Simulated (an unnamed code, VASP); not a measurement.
# Cross-check of Mo20N (N/Mo(100)) between VASP and the unnamed code, part 2 of 2

Aim: how closely do two programs agree when they are given the same cell, functional and k mesh? The cell is taken from a series of runs on this material, whose earlier steps may have relaxed, scaled, displaced or heated it; both programs get it as it stands. Other levels of theory on this material are compared in a session of their own.

VASP 6.6.1 and the unnamed code.

So far: Starting point; VASP: single point, RPBE.

**3. The unnamed code: single point, RPBE**

Level of this step: the unnamed code beside VASP: Kohn-Sham DFT, plane waves, RPBE (unnamed code).

The unnamed code runs on its default PAW (the set named soft_2) files.

The same cell, functional, mesh and smearing now go to the unnamed code, which takes its cutoff from its data sets.

The input, input.yaml:

```yaml
crystal:
  lattice:
    - [6.3, 0.0, 0.0]
    - [0.0, 6.3, 0.0]
    - [0.0, 0.0, 24.5534437742]
  atoms:
    - { symbol: Mo, position: [0.0, 0.0, 0.3665473602] }
    - { symbol: Mo, position: [0.25, 0.25, 0.4306931483] }
    - { symbol: Mo, position: [-0.0036872129, -0.0036872129, 0.4926687976] }
    - { symbol: Mo, position: [0.25, 0.25, 0.5515516625] }
    - { symbol: Mo, position: [0.0139906467, 0.0139906467, 0.6163140228] }
    - { symbol: Mo, position: [0.0, 0.5, 0.3665473602] }
    - { symbol: Mo, position: [0.25, 0.75, 0.4306931483] }
    - { symbol: Mo, position: [-0.0036872129, 0.5036872129, 0.4926687976] }
    - { symbol: Mo, position: [0.25, 0.75, 0.5591848477] }
    - { symbol: Mo, position: [0.0139906467, 0.4860093533, 0.6163140228] }
    - { symbol: Mo, position: [0.5, 0.0, 0.3665473602] }
    - { symbol: Mo, position: [0.75, 0.25, 0.4306931483] }
    - { symbol: Mo, position: [0.5036872129, -0.0036872129, 0.4926687976] }
    - { symbol: Mo, position: [0.75, 0.25, 0.5591848477] }
    - { symbol: Mo, position: [0.4860093533, 0.0139906467, 0.6163140228] }
    - { symbol: Mo, position: [0.5, 0.5, 0.3665473602] }
    - { symbol: Mo, position: [0.75, 0.75, 0.4306931483] }
    - { symbol: Mo, position: [0.5036872129, 0.5036872129, 0.4926687976] }
    - { symbol: Mo, position: [0.75, 0.75, 0.5591022217] }
    - { symbol: Mo, position: [0.4860093533, 0.4860093533, 0.6163140228] }
    - { symbol: "N", position: [0.25, 0.25, 0.6371612707] }
kpoints:
  mp_grid: { grid: [5, 5, 1] }
hamiltonian:
  xc: rpbe
scf:
  occupations: { method: fermi_dirac, width: 0.1 }
  convergence: { dr2_threshold: 1.0e-08 }
efield:
  axis: 3
  dipole_correction: true
  ramp_position: 0.97
  ramp_width: 0.06
output:
  write_potential: true
  write_density: true
  volumetric_format: npy
```

Launch:

```bash
$ dft run input.yaml --threads 4 --pin off --max-ram 12288MiB --backend cpu --events-out ev --progress --plain --runs-dir out
```

Numbers of over 12 decimals in the logs are rounded to 6 here.

The program printed:

```text
Engine: dft, aarch64-unknown-linux-gnu
Pseudopotentials: kind: paw
Pseudopotential: Mo, paw, valence charge 14, recommended cutoff 420 eV (normal), Mo.paw
Pseudopotential: N, paw, valence charge 5, recommended cutoff 420 eV (normal), N.paw
Functional definition: RPBE
  parameter kappa = 0.804
  parameter beta = 0.066725
  exchange = rpbe_x(kappa = kappa, mu = beta*pi^2/3)
  correlation = pbe_c(beta = beta)
Crystal: 21 atoms, lattice volume = 974.526 Å³
Basis set: ecut = 420 eV, 19079 PW (Γ)
Bands: 171, of which v1, the nominal top of the filled ones, is band 143 counted from 1 (142 counted from 0)
Symmetry: 8 space group operations
Space group: P4mm (ITA 99), of the structure as read, at distance tolerance 9.9e-5 Å
k-points: 6 of 25
Non-local potential: Mo, projectors of the file, l = 0: 3, l = 1: 2, l = 2: 2, l = 3: 1
Non-local potential: N, projectors of the file, l = 0: 2, l = 1: 2, l = 2: 1
PAW form: soft (Blöchl's): semilocal exchange-correlation on the pseudo side does not see the compensation charge
PAW frozen core: Mo, regenerated for the run's functional, and the local potential with it (the file was generated under x = pbe(κ = 0.804, μ = 0.219515), c = pbe(β = 0.066725))
PAW frozen core: N, regenerated for the run's functional, and the local potential with it (the file was generated under x = pbe(κ = 0.804, μ = 0.219515), c = pbe(β = 0.066725))
PAW one-centre angular grid: Mo, 590 points (default); XC on 64 Gauss nodes
PAW one-centre angular grid: N, 110 points (default); XC on 64 Gauss nodes
Initial density: superposition of atomic densities (neutral atoms: chi_scale 0, normalization atom), corrected by the library's trained network
Initial wavefunctions: pseudopotential atomic-orbital guess
Functional: x = rpbe, c = pbe(β = 0.066725)
SCF iter   1: F=—  HF=-99632.972151 eV  |F-HF|=—  |Δ(HF+E_count)|=         —  Δρ=9.24e-3  dr2=4.11e0  ethr=1.77e-3  p=-0.001 e·Å  D=-2.66e-4 V/Å  ΔV_dip=0.01 eV  dr2_dipole=1.82e-1  V_vac-E_F(+/−)=3.90/3.89 eV  ⟨swp⟩=9.8  Hψ=5342  notcnv=0
efield: sawtooth ramp at fractional position 0.9700 (set: `efield.ramp_position`, or a place that a band, a saddle search or an elastic batch's reference lends), width 0.0600; the density the first Hamiltonian is built on has a dipole p = -0.001 e·Å; the dipole correction subtracts the counter field D = -2.66e-4 V/Å, which shifts the + side's vacuum level by +0.01 eV against the − side's; the planar-averaged density in the ramp window peaks in size at 9.6e-6 e/Å³
preconditioner: auto → LDOS  [metal: Δε(μ)=0.008 eV  Ē_g=3.986 eV  σ=0.100 eV  W_gap=0.02  n_scr=156 (ndim 8)  ℏωp=13.3 eV  f_vac=0.595  D(μ)=23.41/eV (n_scr^D=140)  β→1.0]
SCF iter   2: F=—  HF=-99632.786795 eV  |F-HF|=—  |Δ(HF+E_count)|=   1.85e-1  Δρ=3.79e-3  dr2=3.02e-1  ethr=1.44e-3  p=0.007 e·Å  D=1.30e-3 V/Å  ΔV_dip=-0.03 eV  dr2_dipole=4.85e-4  V_vac-E_F(+/−)=3.79/3.82 eV  ⟨swp⟩=2.0  Hψ=1293  notcnv=0
SCF iter   3: F=—  HF=-99632.767803 eV  |F-HF|=—  |Δ(HF+E_count)|=   1.90e-2  Δρ=1.23e-3  dr2=3.96e-2  ethr=1.06e-4  p=0.010 e·Å  D=1.85e-3 V/Å  ΔV_dip=-0.05 eV  dr2_dipole=7.13e-4  V_vac-E_F(+/−)=3.78/3.83 eV  ⟨swp⟩=2.3  Hψ=1526  notcnv=0
SCF iter   4: F=—  HF=-99632.765379 eV  |F-HF|=—  |Δ(HF+E_count)|=   2.42e-3  Δρ=4.33e-4  dr2=5.20e-3  ethr=1.39e-5  p=0.010 e·Å  D=1.82e-3 V/Å  ΔV_dip=-0.04 eV  dr2_dipole=1.61e-4  V_vac-E_F(+/−)=3.78/3.82 eV  ⟨swp⟩=2.2  Hψ=1404  notcnv=0
SCF iter   5: F=—  HF=-99632.765096 eV  |F-HF|=—  |Δ(HF+E_count)|=   2.84e-4  Δρ=8.35e-5  dr2=1.70e-4  ethr=1.82e-6  p=0.010 e·Å  D=1.79e-3 V/Å  ΔV_dip=-0.04 eV  dr2_dipole=2.63e-5  V_vac-E_F(+/−)=3.77/3.82 eV  ⟨swp⟩=2.3  Hψ=1401  notcnv=0
SCF iter   6: F=—  HF=-99632.765145 eV  |F-HF|=—  |Δ(HF+E_count)|=   4.95e-5  Δρ=4.14e-5  dr2=3.61e-5  ethr=5.96e-8  p=0.010 e·Å  D=1.78e-3 V/Å  ΔV_dip=-0.04 eV  dr2_dipole=1.80e-7  V_vac-E_F(+/−)=3.77/3.81 eV  ⟨swp⟩=2.5  Hψ=1503  notcnv=0
SCF iter   7: F=—  HF=-99632.765158 eV  |F-HF|=—  |Δ(HF+E_count)|=   1.27e-5  Δρ=1.46e-5  dr2=4.56e-6  ethr=1.27e-8  p=0.009 e·Å  D=1.76e-3 V/Å  ΔV_dip=-0.04 eV  dr2_dipole=7.35e-10  V_vac-E_F(+/−)=3.77/3.81 eV  ⟨swp⟩=2.0  Hψ=1441  notcnv=0
SCF iter   8: F=—  HF=-99632.764633 eV  |F-HF|=—  |Δ(HF+E_count)|=   5.25e-4  Δρ=5.85e-6  dr2=9.69e-7  ethr=1.60e-9  p=0.009 e·Å  D=1.74e-3 V/Å  ΔV_dip=-0.04 eV  dr2_dipole=1.26e-9  V_vac-E_F(+/−)=3.77/3.81 eV  ⟨swp⟩=3.3  Hψ=1631  notcnv=0
SCF iter   9: F=—  HF=-99632.764633 eV  |F-HF|=—  |Δ(HF+E_count)|=   3.12e-7  Δρ=2.64e-6  dr2=1.63e-7  ethr=3.40e-10  p=0.009 e·Å  D=1.74e-3 V/Å  ΔV_dip=-0.04 eV  dr2_dipole=2.20e-9  V_vac-E_F(+/−)=3.77/3.81 eV  ⟨swp⟩=2.7  Hψ=1722  notcnv=0
SCF iter  10: F=—  HF=-99632.764633 eV  |F-HF|=—  |Δ(HF+E_count)|=   4.77e-8  Δρ=9.22e-7  dr2=2.20e-8  ethr=5.73e-11  p=0.009 e·Å  D=1.73e-3 V/Å  ΔV_dip=-0.04 eV  dr2_dipole=4.94e-10  V_vac-E_F(+/−)=3.77/3.81 eV  ⟨swp⟩=3.2  Hψ=1860  notcnv=0
[...]
SCF converged after 11 iterations
Free energy (F): -99632.764633 eV
Harris-Foulkes:  -99632.764633 eV  (|F-HF|=2.79e-9)
Internal energy: -99631.997509 eV  (E = F + TS)
E sigma→0 (E₀):  -99632.381071 eV
Entropy (-TS):   -0.767124 eV (-36.530 meV/atom)
Fermi energy:    4.375661 eV
Dipole field:    D = 0.001730 V/Å  (p = 0.009317 e·Å, saw-weighted, corrected)
Work function:   Φ+ = 3.7689 eV   Φ− = 3.8113 eV
Levels:          The Fermi level and band energies are counted from a zero that moves with the ramp; work functions are not
--- Per-component energies (eV) ---
  E_band       = -5759.171402
  E_kinetic    = 8929.179308
  E_local      = -371044.237413  (includes V_loc(G=0)·N_el)
  E_nonlocal   = 2896.063451
  E_hartree    = 180488.790501
  E_xc         = -3717.167786
  E_vxc        = -4632.191586  (∫ρ·V_xc dr)
  E_paw        = -64292.281524  (= ΣΔE_a)
  E_vpaw       = -2885.649404  (= ΣTr[D̂ρ^β])
  E_aug_tail   = 0.001028  (compensation charges beyond the density's cutoff)
  E_efield     = 0.000008  (sawtooth field / dipole correction)
  E_vefield    = 0.057757  (∫n·V_field dr)
  E_ewald      = 147109.494862
  E_core_change = -1.839943  (= ΣΔE_core)
  E_smearing   = -0.767124  (= −TS)
  E_closure    = -0.000000  (closes the sum)
  Σ components = -99632.764633   (vs F -99632.764633, Δ=0.00e0)
--- Band table (eV; the first three rows and the last of 6) ---
  k-point 0: bands = [... 139 lower, 4.1821, 4.1821, 4.3288, 4.3588, 4.6804, 4.6818, 4.6818, 5.1186, ... 24 higher]
  k-point 1: bands = [... 139 lower, 4.2536, 4.3595, 4.3796, 4.4908, 4.6235, 4.6522, 4.7440, 4.7857, ... 24 higher]
  k-point 2: bands = [... 139 lower, 4.1490, 4.2617, 4.4307, 4.5461, 4.5848, 4.7124, 4.7872, 4.7922, ... 24 higher]
  k-point 5: bands = [... 139 lower, 4.0636, 4.0843, 4.1955, 4.2249, 4.3208, 4.3283, 4.3519, 4.4080, ... 24 higher]
```

Wall time 48 s (4 threads of Arm Neoverse V2, shared host); peak memory 3.4 GiB.

Reading the cycles: dr2 is the Hartree energy of the density residual (eV), the measure of convergence; HF is the Harris–Foulkes estimate of the energy, which meets the free energy F at convergence.

**4. Comparison**

Known differences besides the potentials themselves: the cutoff is 420 eV in the unnamed code and 520 eV in VASP; the unnamed code makes its cores anew for this functional, VASP keeps those of its PBE data sets. Total energies have different zeros and are not compared.

The two programs side by side:

| quantity | unnamed code | VASP | difference |
| --- | --- | --- | --- |
| work function, lower of the two faces (eV) | 3.77 | 3.77 | 0.00 |
| work function, higher of the two faces (eV) | 3.81 | 3.81 | 0.00 |

Where the cell holds vacuum, a pressure given here is an average over it and none of the material.

**5. Results**

* difference in work function, lower of the two faces (single point, RPBE): 0.0011 eV

In words: The difference in work function, lower of the two faces is 0.0011 eV (single point, RPBE). 3 further pairs of this series are not shown here. How closely two codes agree says nothing of how well the functional describes the real material.

[Lines on the potential files, build, host, timing and source positions are cut from VASP's logs without a mark.]

[Logs are printed without paths, hosts, clocks, repeated set-up lines and the standing remarks that a program may print on its own settings, such as how far it seeks lower states.]

[Hosts, paths, dates, database ids (printed as entryN), source tags and the programs' standing remarks are cut or masked in the printed files.]

[VASP runs that did not converge can be left out without a line of their own.]
